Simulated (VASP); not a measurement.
```
HfS2
1.0
    1.85130    -3.20655     0.00000
    1.85130     3.20655     0.00000
    0.00000     0.00000     5.96700
Hf S
1 2
Direct
  0.00000   0.00000   0.00000
  0.33333   0.66667   0.25000
  0.66667   0.33333   0.75000
```

These are PBE GGA with D3 dispersion (Becke-Johnson damping), VASP's PBE PAW potentials (set 64) (plane waves; VASP 6.6.1) values and carry that method's errors. Numerical set-up: 400 eV cut-off, 6×6×4 Γ-centred mesh, Gaussian smearing of 0.050 eV, potentials Hf_pv S.

### Question
Give the stress tensor in GPa (positive for a compressed cell).

### Answer

```
-7.44   0.00   0.00
 0.00  -7.44   0.00
 0.00   0.00  -6.73
```
The pressure is its mean diagonal, -7.20 GPa.

The compound is HfS2 in the 1T layered structure. The cell was not relaxed at this level. The run is one of a series of settings (IVDW = 12 against the base run), some of them coarse on purpose.
